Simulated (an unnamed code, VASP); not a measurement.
# C (start site: C_i (10-fold void)) in two plane-wave programs

One calculation is typed for both programs; each brings its own data sets. How far apart do they land? The structure shown is the start of the unnamed-code relaxation below; VASP solves that cell, so the two are compared at the walk's first step.

Main program and level: unnamed code; plane waves, with VASP 6.6.1 beside it; PBEsol.

### Step 1. The starting structure

The cell holds 129 atoms: 129 C. Cell: a = 10.052 Å, b = 10.052 Å, c = 10.052 Å, α = 60.0°, β = 60.0°, γ = 60.0°. It derives from C (C (Fd-3m)). Nearest the centre at fractional (0.188, 0.688, 0.688): C129 at 0.05 Å, C31 at 1.50 Å, C55 at 1.50 Å, C63 at 1.55 Å, C61 at 1.58 Å, C30 at 1.74 Å, C24 at 1.77 Å, C56 at 1.78 Å. The cell carries charge +2.

### Step 2. The unnamed code: relaxation, PBEsol

The unnamed code runs on its default PAW (the set named soft_2) files.

The two programs are compared at the cell with which this relaxation starts, whose forces are those of its first step.

File input.yaml:

```yaml
crystal:
  lattice:
    - [0.0, 7.107606, 7.107606]
    - [7.107606, 0.0, 7.107606]
    - [7.107606, 7.107606, 0.0]
  atoms:
    - { symbol: C, position: [0.0, 0.0, 0.0] }
    - { symbol: C, position: [0.0625, 0.0625, 0.0625] }
[... 2 atom lines left out ...]
    - { symbol: C, position: [0.0, 0.0, 0.5] }
    - { symbol: C, position: [0.0625, 0.0625, 0.5625] }
    - { symbol: C, position: [0.0, 0.0, 0.75] }
[... 9 atom lines left out ...]
    - { symbol: C, position: [0.0, 0.5, 0.0] }
    - { symbol: C, position: [0.0625, 0.5625, 0.0625] }
[... 3 atom lines left out ...]
    - { symbol: C, position: [0.0625, 0.5625, 0.5625] }
    - { symbol: C, position: [0.0, 0.5, 0.75] }
    - { symbol: C, position: [0.0625, 0.5625, 0.8125] }
    - { symbol: C, position: [0.0, 0.75, 0.0] }
[... 3 atom lines left out ...]
    - { symbol: C, position: [0.0, 0.75, 0.5] }
    - { symbol: C, position: [0.0625, 0.8125, 0.5625] }
    - { symbol: C, position: [0.0, 0.75, 0.75] }
    - { symbol: C, position: [0.0625, 0.8125, 0.8125] }
[... 2 atom lines left out ...]
    - { symbol: C, position: [0.25, 0.0, 0.25] }
    - { symbol: C, position: [0.3125, 0.0625, 0.3125] }
    - { symbol: C, position: [0.25, 0.0, 0.5] }
[... 1 atom line left out ...]
    - { symbol: C, position: [0.25, 0.0, 0.75] }
[... 1 atom line left out ...]
    - { symbol: C, position: [0.25, 0.25, 0.0] }
[... 5 atom lines left out ...]
    - { symbol: C, position: [0.25, 0.25, 0.75] }
    - { symbol: C, position: [0.3125, 0.3125, 0.8125] }
    - { symbol: C, position: [0.25, 0.5, 0.0] }
[... 3 atom lines left out ...]
    - { symbol: C, position: [0.25, 0.5, 0.5] }
    - { symbol: C, position: [0.3125, 0.5625, 0.5625] }
    - { symbol: C, position: [0.25, 0.5, 0.75] }
    - { symbol: C, position: [0.3125, 0.5625, 0.8125] }
    - { symbol: C, position: [0.25, 0.75, 0.0] }
[... 1 atom line left out ...]
    - { symbol: C, position: [0.25, 0.75, 0.25] }
    - { symbol: C, position: [0.3125, 0.8125, 0.3125] }
    - { symbol: C, position: [0.25, 0.75, 0.5] }
    - { symbol: C, position: [0.3125, 0.8125, 0.5625] }
    - { symbol: C, position: [0.25, 0.75, 0.75] }
    - { symbol: C, position: [0.3125, 0.8125, 0.8125] }
[... 14 atom lines left out ...]
    - { symbol: C, position: [0.5, 0.25, 0.75] }
[... 5 atom lines left out ...]
    - { symbol: C, position: [0.5, 0.5, 0.5] }
    - { symbol: C, position: [0.5625, 0.5625, 0.5625] }
    - { symbol: C, position: [0.5, 0.5, 0.75] }
[... 3 atom lines left out ...]
    - { symbol: C, position: [0.5, 0.75, 0.25] }
[... 1 atom line left out ...]
    - { symbol: C, position: [0.5, 0.75, 0.5] }
[... 1 atom line left out ...]
    - { symbol: C, position: [0.5, 0.75, 0.75] }
[... 6 atom lines left out ...]
    - { symbol: C, position: [0.8125, 0.0625, 0.5625] }
    - { symbol: C, position: [0.75, 0.0, 0.75] }
[... 17 atom lines left out ...]
    - { symbol: C, position: [0.75, 0.75, 0.0] }
[... 5 atom lines left out ...]
    - { symbol: C, position: [0.75, 0.75, 0.75] }
    - { symbol: C, position: [0.8125, 0.8125, 0.8125] }
    - { symbol: C, position: [0.1875, 0.6875, 0.6875] }
  host:
    repeats: [4, 4, 4]
    atoms:
      - { symbol: C, position: [0.0, 0.0, 0.0] }
      - { symbol: C, position: [0.25, 0.25, 0.25] }
total_charge: 2
basis:
  ecutwfc: 420
  xc_grid: 2
hamiltonian:
  xc: pbesol
kpoints:
  mp_grid: { grid: [1, 1, 1], shift: [0.25, 0.25, 0.25] }
scf:
  occupations: { method: fixed }
  max_iter: 80
output:
  forces: true
  charged_corrections:
    epsilon: 5.87
    static_epsilon: 5.87
    defect_position: [0.1875, 0.6875, 0.6875]
relax:
  f_tol: 0.02
  max_steps: 80
  random_displacement: { amplitude: 0.05, seed: 6623 }
checkpoint:
  write: "../qp2.relax.run"
  compress: false
  write_wavefunctions: true
  write_every: 100000
```

Run with:

```
$ dft run input.yaml --threads 8 --pin off --max-ram 22609MiB --backend cpu --events-out ev --progress --plain --runs-dir out
```

Numbers of over 12 decimals in the logs are rounded to 6 here.

Log:

```text
Engine: dft, aarch64-unknown-linux-gnu
Pseudopotentials: kind: paw
Pseudopotential: C, paw, valence charge 4, recommended cutoff 420 eV (normal), C.paw
Functional definition: PBEsol
  exchange = pbesol_x
  correlation = pbesol_c
Crystal: 129 atoms, lattice volume = 718.125 Å³
Basis set: ecut = 420 eV, 14163 PW (Γ), exchange–correlation on 144×144×144 points (8 copies of the dense FFT grid, shifted against one another)
Bands: 386, of which v1, the nominal top of the filled ones, is band 257 counted from 1 (256 counted from 0)
Symmetry: 1 space group operations
k-points: 1
Non-local potential: C, projectors of the file, l = 0: 2, l = 1: 2, l = 2: 1
PAW form: soft (Blöchl's): semilocal exchange-correlation on the pseudo side does not see the compensation charge
PAW frozen core: C, regenerated for the run's functional, and the local potential with it (the file was generated under x = pbe(κ = 0.804, μ = 0.219515), c = pbe(β = 0.066725))
PAW one-centre angular grid: C, 110 points (default); XC on 64 Gauss nodes
Initial density: superposition of atomic densities (neutral atoms scaled as one to the charged cell's electrons: chi_scale 0, normalization atom), corrected by the library's trained network
Initial wavefunctions: pseudopotential atomic-orbital guess
Functional: x = pbesol(κ = 0.804, μ = 0.123457), c = pbesol(β = 0.046)
SCF iter   1: F=—  HF=-31818.713279 eV  |F-HF|=—  |Δ(HF+E_count)|=         —  Δρ=8.71e-3  dr2=7.03e-1  ethr=1.77e-3  ⟨swp⟩=5.0  Hψ=1307  notcnv=0  defer=126
preconditioner: auto → Resta (q_TF=auto, 2.580 Å⁻¹)  ε∞=4.4  [insulator: Δε(μ)=1.973 eV  Ē_g=17.012 eV  n_scr=180 (ndim 8)  ℏωp=31.4 eV  f_vac=0.000  ε∞_Penn≈4.4]
SCF iter   2: F=—  HF=-31818.570863 eV  |F-HF|=—  |Δ(HF+E_count)|=   1.42e-1  Δρ=3.85e-3  dr2=9.54e-2  ethr=1.37e-4  ⟨swp⟩=4.0  Hψ=656  notcnv=0  defer=127
SCF iter   3: F=—  HF=-31818.551599 eV  |F-HF|=—  |Δ(HF+E_count)|=   1.93e-2  Δρ=1.25e-3  dr2=8.42e-3  ethr=1.86e-5  ⟨swp⟩=2.0  Hψ=522  notcnv=0  defer=127
SCF iter   4: F=—  HF=-31818.549325 eV  |F-HF|=—  |Δ(HF+E_count)|=   2.27e-3  Δρ=2.77e-4  dr2=5.66e-4  ethr=1.64e-6  ⟨swp⟩=3.0  Hψ=645  notcnv=0  defer=127
SCF iter   5: F=—  HF=-31818.549301 eV  |F-HF|=—  |Δ(HF+E_count)|=   2.40e-5  Δρ=8.71e-5  dr2=4.91e-5  ethr=1.10e-7  ⟨swp⟩=2.0  Hψ=419  notcnv=0  defer=127
SCF iter   6: F=-31818.549308 eV  HF=-31818.549308 eV  |F-HF|=2.90e-7  |Δ(HF+E_count)|=   6.94e-6  Δρ=2.37e-5  dr2=3.08e-6  ethr=1.95e-9  ⟨swp⟩=4.0  Hψ=950  notcnv=0
SCF 1 converged in 6 iterations: F = -31818.549308 eV  dr2 = 3.08e-6
  greatest PAW one-centre occupation: 0.841 electrons in one spin orbital (limit 2), on the C atom at site 128 (counted from 0), in its partial waves of l = 0
relax step   1: F+E_penalty+E_count = -31818.54930752 eV  Δ(F+E_penalty+E_count) = +0.000e0 eV  max|allowed force component| = 6.975e0 eV/Å  Δτ_max = 0.0000 Å  (6 SCF iters, dr2 threshold 1.00e-5 eV, accepted)
Initial density: handed on by an earlier stage of this run
Initial wavefunctions: those handed on with the density
iter 1 solved again at ethr=1.96e-4 eV; its pass at ethr=3.10e-3 eV (dr2=1.01e0 eV) is discarded
SCF iter   1: F=—  HF=-31826.068208 eV  |F-HF|=—  |Δ(HF+E_count)|=         —  Δρ=1.55e-2  dr2=1.00e0  ethr=1.96e-4  ⟨swp⟩=1.0  Hψ=1253  notcnv=0  defer=126
preconditioner: auto → Resta (q_TF=auto, 2.580 Å⁻¹)  ε∞=4.4  [insulator: Δε(μ)=2.058 eV  Ē_g=17.035 eV  n_scr=180 (ndim 8)  ℏωp=31.4 eV  f_vac=0.000  ε∞_Penn≈4.4]
SCF iter   2: F=—  HF=-31825.836005 eV  |F-HF|=—  |Δ(HF+E_count)|=   2.32e-1  Δρ=7.63e-3  dr2=1.95e-1  ethr=1.95e-4  ⟨swp⟩=3.0  Hψ=466  notcnv=0  defer=127
SCF iter   3: F=—  HF=-31825.782629 eV  |F-HF|=—  |Δ(HF+E_count)|=   5.34e-2  Δρ=1.14e-3  dr2=5.07e-3  ethr=3.79e-5  ⟨swp⟩=3.0  Hψ=524  notcnv=0  defer=127
SCF iter   4: F=—  HF=-31825.781113 eV  |F-HF|=—  |Δ(HF+E_count)|=   1.52e-3  Δρ=2.46e-4  dr2=4.63e-4  ethr=9.87e-7  ⟨swp⟩=3.0  Hψ=675  notcnv=0  defer=127
SCF iter   5: F=-31825.781053 eV  HF=-31825.781077 eV  |F-HF|=2.42e-5  |Δ(HF+E_count)|=   3.59e-5  Δρ=8.16e-5  dr2=5.03e-5  ethr=1.95e-8  ⟨swp⟩=2.0  Hψ=1077  notcnv=0
SCF 2 converged in 5 iterations: F = -31825.781053 eV  dr2 = 5.03e-5
  greatest PAW one-centre occupation: 0.837 electrons in one spin orbital (limit 2), on the C atom at site 128 (counted from 0), in its partial waves of l = 0
relax step   2: F+E_penalty+E_count = -31825.78105283 eV  Δ(F+E_penalty+E_count) = -7.232e0 eV  max|allowed force component| = 3.673e0 eV/Å  Δτ_max = 0.0776 Å  (5 SCF iters, dr2 threshold 1.00e-4 eV, accepted)
SCF iter   1: F=—  HF=-31827.986772 eV  |F-HF|=—  |Δ(HF+E_count)|=         —  Δρ=1.59e-2  dr2=1.77e0  ethr=1.12e-3  ⟨swp⟩=4.0  Hψ=865  notcnv=0  defer=126
preconditioner: auto → Resta (q_TF=auto, 2.580 Å⁻¹)  ε∞=4.4  [insulator: Δε(μ)=2.080 eV  Ē_g=17.017 eV  n_scr=180 (ndim 8)  ℏωp=31.4 eV  f_vac=0.000  ε∞_Penn≈4.4]
[...]
- { symbol: C, position: [0.051623, 0.567312, 0.809460] }
    - { symbol: C, position: [0.000910442, 0.751539, -0.00328203] }
    - { symbol: C, position: [0.062638, 0.813109, 0.060640] }
    - { symbol: C, position: [-0.000342263, 0.750671, 0.248031] }
    - { symbol: C, position: [0.061794, 0.814071, 0.309774] }
    - { symbol: C, position: [-0.00166333, 0.751795, 0.497067] }
    - { symbol: C, position: [0.059746, 0.815939, 0.558477] }
    - { symbol: C, position: [-0.00646013, 0.755007, 0.746576] }
    - { symbol: C, position: [0.051318, 0.822641, 0.808993] }
    - { symbol: C, position: [0.249768, 0.00120351, -0.00221872] }
    - { symbol: C, position: [0.312516, 0.063904, 0.060011] }
    - { symbol: C, position: [0.249345, 0.00230646, 0.246872] }
    - { symbol: C, position: [0.312572, 0.063170, 0.310607] }
    - { symbol: C, position: [0.248483, 0.00505526, 0.494790] }
    - { symbol: C, position: [0.312201, 0.063431, 0.560812] }
    - { symbol: C, position: [0.249427, 0.000760727, 0.748223] }
    - { symbol: C, position: [0.312082, 0.063646, 0.810871] }
    - { symbol: C, position: [0.249765, 0.251719, -0.000909237] }
    - { symbol: C, position: [0.316123, 0.302449, 0.069887] }
    - { symbol: C, position: [0.250303, 0.247268, 0.252430] }
    - { symbol: C, position: [0.313249, 0.311730, 0.313170] }
    - { symbol: C, position: [0.249643, 0.250301, 0.499494] }
    - { symbol: C, position: [0.312188, 0.313592, 0.560823] }
    - { symbol: C, position: [0.249421, 0.251641, 0.748207] }
[...]
- { symbol: C, position: [0.812863, 0.812463, 0.061152] }
    - { symbol: C, position: [0.750039, 0.750187, 0.248789] }
    - { symbol: C, position: [0.812301, 0.813028, 0.311035] }
    - { symbol: C, position: [0.749293, 0.750666, 0.498397] }
    - { symbol: C, position: [0.811037, 0.814068, 0.560538] }
    - { symbol: C, position: [0.748086, 0.751507, 0.748071] }
    - { symbol: C, position: [0.808472, 0.815679, 0.810344] }
    - { symbol: C, position: [0.266830, 0.610010, 0.765546] }
```

It took 2.1 min on 8 threads of Arm Neoverse V2, shared host; peak memory 1.9 GiB.

In the SCF lines HF is the Harris–Foulkes energy and dr2 the Hartree energy of the density residual, in eV; the loop may stop once dr2 is under the threshold and the program's other checks hold. Hψ counts applications of the Hamiltonian.

### Step 3. VASP: single point, PBEsol, start cell, pair 1

The same cell, functional and mesh now go to VASP, with its own data sets.

Lines of VASP's logs that name or quote its potential files are left out.

File INCAR:

```
SYSTEM = C
PREC = Accurate
ENCUT = 520
EDIFF = 1E-06
NELM = 120
ISMEAR = 0
SIGMA = 0.01
LREAL = Auto
ALGO = Normal
GGA = PS
NELECT = 514
NBANDS = 352
LORBIT = 11
LWAVE = .FALSE.
LCHARG = .FALSE.
ISIF = 2
ISYM = 0
LASPH = .TRUE.
GGA_COMPAT = .FALSE.
EFERMI = MIDGAP
NCORE = 4
```

File POSCAR:

```
C
1.0
    0.0000000000      7.1076060000      7.1076060000
    7.1076060000      0.0000000000      7.1076060000
    7.1076060000      7.1076060000      0.0000000000
C
129
Direct
    0.0030781110      0.9954879322      0.0037686388
    0.0660640868      0.0659031325      0.0596992152
[... 2 atom lines left out ...]
    0.9999450589      0.9967140131      0.4976019352
    0.0616867339      0.0678409861      0.5579944921
    0.0029106143      0.9965727560      0.7540750711
[... 9 atom lines left out ...]
    0.0001275394      0.4983550720      0.9959829653
    0.0673740919      0.5620424796      0.0574838420
[... 3 atom lines left out ...]
    0.0605635709      0.5645236948      0.5578936142
    0.9987608345      0.4975079513      0.7560357876
    0.0663034079      0.5595216589      0.8156799209
    0.9974757323      0.7473066881      0.9992733840
[... 3 atom lines left out ...]
    0.0045094649      0.7476413999      0.4956630263
    0.0622673091      0.8114627485      0.5680110152
    0.0047533586      0.7502129409      0.7448227997
    0.0633190697      0.8087782300      0.8178725720
[... 2 atom lines left out ...]
    0.2478061530      0.0041308564      0.2454444577
    0.3096366765      0.0584689838      0.3151493625
    0.2534517952      0.9988235842      0.4947635674
[... 1 atom line left out ...]
    0.2452110457      0.9997900137      0.7498524116
[... 1 atom line left out ...]
    0.2501202233      0.2497162898      0.9951128411
[... 5 atom lines left out ...]
    0.2548372828      0.2492608622      0.7508788473
    0.3161500511      0.3079176026      0.8156801320
    0.2458735051      0.4974016568      0.0046066144
[... 3 atom lines left out ...]
    0.2520195970      0.5037215062      0.4998752041
    0.3123454648      0.5603303700      0.5590765020
    0.2452060511      0.5047136828      0.7515036709
    0.3099776493      0.5670114522      0.8147298823
    0.2540990595      0.7443850996      0.0008272828
[... 1 atom line left out ...]
    0.2544369370      0.7458938354      0.2523728102
    0.3096529267      0.8094888771      0.3126763076
    0.2497346505      0.7548598642      0.4949419678
    0.3146703686      0.8166500788      0.5573930238
    0.2472723587      0.7559917502      0.7477276456
    0.3161581410      0.8151385291      0.8071929564
[... 14 atom lines left out ...]
    0.4996639515      0.2508637226      0.7448123180
[... 5 atom lines left out ...]
    0.4959667854      0.4971227302      0.5027258827
    0.5608339855      0.5594572912      0.5612234274
    0.5057671317      0.4988183785      0.7462378331
[... 3 atom lines left out ...]
    0.5042680334      0.7524628546      0.2455045342
[... 1 atom line left out ...]
    0.5021882896      0.7542282873      0.4950262437
[... 1 atom line left out ...]
    0.5054794821      0.7467379312      0.7471075352
[... 6 atom lines left out ...]
    0.8164194104      0.0594721345      0.5655585720
    0.7517310329      0.9963861249      0.7469629014
[... 17 atom lines left out ...]
    0.7468763744      0.7555836663      0.9971076056
[... 5 atom lines left out ...]
    0.7473067584      0.7479078047      0.7487591462
    0.8129379287      0.8146940756      0.8066553633
    0.1911963044      0.6908257154      0.6842241959
```

File KPOINTS:

```
Points of the shifted mesh
1
Reciprocal
 0.2500000000  0.2500000000  0.2500000000 1
```

The projector-augmented-wave data sets are C (PBE family, release 64).

Run with:

```
$ mpirun -np 16 vasp_std
```

Log:

```text
[banner, memory and clock lines left out]
running   16 mpi-ranks, on    1 nodes
[...]
|                                                                             |
|               ----> ADVICE to this user running VASP <----                  |
|                                                                             |
|     You enforced a specific xc type in the INCAR file but a different       |
|     [... a line on the potential file left out ...]
|     I HOPE YOU KNOW WHAT YOU ARE DOING!                                     |
|                                                                             |

 LDA part: xc-table for (Slater+PW92), standard interpolation
 POSCAR, INCAR and KPOINTS ok, starting setup
[...]
entering main loop
       N       E                     dE             d eps       ncg     rms          rms(c)
DAV:   1     0.153229992916E+04    0.15323E+04   -0.27352E+05   704   0.144E+03
DAV:   2    -0.113028681188E+04   -0.26626E+04   -0.25111E+04   856   0.285E+02
DAV:   3    -0.127402485334E+04   -0.14374E+03   -0.14204E+03   888   0.616E+01
DAV:   4    -0.127672503844E+04   -0.27002E+01   -0.26900E+01   880   0.849E+00
DAV:   5    -0.127678446553E+04   -0.59427E-01   -0.59323E-01   872   0.122E+00BRMIX: very serious problems
 the old and the new charge density differ
 old charge density:   516.00000 new  514.00000
    0.459E+01
DAV:   6    -0.124378070580E+04    0.33004E+02   -0.22402E+01   840   0.862E+00    0.269E+01
DAV:   7    -0.123261666985E+04    0.11164E+02   -0.32779E+01   824   0.940E+00    0.604E+00
DAV:   8    -0.123267073465E+04   -0.54065E-01   -0.16569E+00   840   0.232E+00    0.303E+00
DAV:   9    -0.123265404133E+04    0.16693E-01   -0.20835E-01   864   0.940E-01    0.407E-01
[...]
DAV:  14    -0.123265395728E+04   -0.11456E-05   -0.94884E-06   848   0.588E-03    0.573E-03
DAV:  15    -0.123265395617E+04    0.11086E-05   -0.24048E-06   552   0.318E-03    0.877E-04
DAV:  16    -0.123265395613E+04    0.40920E-07   -0.42931E-07   496   0.130E-03
   1 F= -.12326540E+04 E0= -.12326540E+04  d E =0.000000E+00
```

Hardware: 16 MPI ranks of Intel Xeon Platinum 8488C (Sapphire Rapids), shared host.

From OUTCAR (step 3):

```text
  FREE ENERGIE OF THE ION-ELECTRON SYSTEM (eV)
  ---------------------------------------------------
  free  energy   TOTEN  =     -1232.6539561324 eV

  energy  without entropy=    -1232.6539561324  energy(sigma->0) =    -1232.65395613
```

The run ends at a pressure of 3.66 GPa, with forces up to 7.5 eV/Å.

### Step 4. Differences

Known differences besides the potentials themselves: fixed occupations in the unnamed code, narrow Gaussian smearing in VASP; the cutoff is 420 eV in the unnamed code and 520 eV in VASP (PREC = Accurate, projectors in real space); the unnamed code makes its cores anew for this functional, VASP keeps those of its PBE data sets. Total energies have different zeros and are not compared.

Forces on 10 of the 129 atoms, those with the largest forces and the largest differences (eV/Å; atoms numbered as in POSCAR):

```csv
atom,"unnamed code x, y, z","VASP x, y, z"
C24,"-0.323, -2.604, -5.282","-0.314, -2.628, -5.302"
C30,"-2.424, -6.975, 1.214","-2.437, -7.013, 1.220"
C31,"2.244, 0.558, -2.641","2.294, 0.535, -2.699"
C32,"4.353, -2.211, 0.991","4.373, -2.221, 0.985"
C55,"-1.907, 1.587, 0.329","-1.971, 1.634, 0.305"
C56,"-1.355, 4.883, 0.025","-1.365, 4.917, 0.030"
C60,"-0.350, -0.697, 3.906","-0.341, -0.688, 3.928"
C62,"-0.233, -0.013, 3.787","-0.243, -0.006, 3.793"
C63,"0.026, 2.385, 0.502","0.062, 2.424, 0.555"
C125,"-3.672, -1.114, 1.123","-3.687, -1.113, 1.121"
```

The forces differ by 13 meV/Å r.m.s., which is 0.8 % of the r.m.s. force of 1.547 eV/Å (both taken over all components). The cell carries a charge of +2 e against a uniform background, so its pressure also hangs on how the neutralising background is counted, and in a defect's cell a gap may be the spacing between its levels.

### Step 5. The unnamed code: relaxation, PBEsol

The two programs are compared at the cell with which this relaxation starts, whose forces are those of its first step.

The structure compared here is the start of the unnamed-code relaxation; VASP solves that cell, so the two are compared at the walk's first step.

Edit input.yaml of step 2 so:

```diff
@@ -56,3 +56,4 @@
     - { symbol: C, position: [0.5, 0.5, 0.75] }
-[... 3 atom lines left out ...]
+    - { symbol: C, position: [0.5625, 0.5625, 0.8125] }
+[... 2 atom lines left out ...]
     - { symbol: C, position: [0.5, 0.75, 0.25] }
@@ -62,4 +63,3 @@
     - { symbol: C, position: [0.5, 0.75, 0.75] }
-[... 6 atom lines left out ...]
-    - { symbol: C, position: [0.8125, 0.0625, 0.5625] }
+[... 7 atom lines left out ...]
     - { symbol: C, position: [0.75, 0.0, 0.75] }
@@ -76,3 +76,2 @@
       - { symbol: C, position: [0.25, 0.25, 0.25] }
-total_charge: 2
 basis:
@@ -96,5 +95,5 @@
   max_steps: 80
-  random_displacement: { amplitude: 0.05, seed: 6623 }
+  random_displacement: { amplitude: 0.05, seed: 6621 }
 checkpoint:
-  write: "../qp2.relax.run"
+  write: "../q0.relax.run"
   compress: false
```

Run with:

```
$ dft run input.yaml --threads 8 --pin off --max-ram 22609MiB --backend cpu --events-out ev --progress --plain --runs-dir out
```

Log:

```text
[...]
Crystal: 129 atoms, lattice volume = 718.125 Å³
Basis set: ecut = 420 eV, 14163 PW (Γ), exchange–correlation on 144×144×144 points (8 copies of the dense FFT grid, shifted against one another)
Bands: 387, of which v1, the nominal top of the filled ones, is band 258 counted from 1 (257 counted from 0)
Symmetry: 1 space group operations
k-points: 1
[...]
SCF iter   1: F=—  HF=-31786.442632 eV  |F-HF|=—  |Δ(HF+E_count)|=         —  Δρ=2.11e-2  dr2=6.17e0  ethr=1.77e-3  ⟨swp⟩=5.0  Hψ=1308  notcnv=0  defer=127
[...]
- { symbol: C, position: [0.058433, 0.814462, 0.068567] }
    - { symbol: C, position: [-0.000981453, 0.749867, 0.252546] }
    - { symbol: C, position: [0.063361, 0.810985, 0.312251] }
    - { symbol: C, position: [0.00217165, 0.746647, 0.497206] }
    - { symbol: C, position: [0.066796, 0.805861, 0.557526] }
    - { symbol: C, position: [0.00889627, 0.725292, 0.743629] }
[...]
- { symbol: C, position: [0.814451, 0.810343, 0.562653] }
    - { symbol: C, position: [0.752269, 0.747473, 0.750244] }
    - { symbol: C, position: [0.819339, 0.807114, 0.812964] }
    - { symbol: C, position: [0.108735, 0.766196, 0.766996] }
```

Elapsed: 2 min, on 8 threads of Arm Neoverse V2, shared host; peak memory 1.9 GiB.

(Continued in part 2 of 2.)

[Lines on the potential files, build, host, timing and source positions are cut from VASP's logs without a mark.]

[Logs are printed without paths, hosts, clocks, repeated set-up lines and the standing remarks that a program may print on its own settings, such as how far it seeks lower states.]

[Hosts, paths, dates, database ids (printed as entryN), source tags and the programs' standing remarks are cut or masked in the printed files.]

[VASP runs that did not converge can be left out without a line of their own.]
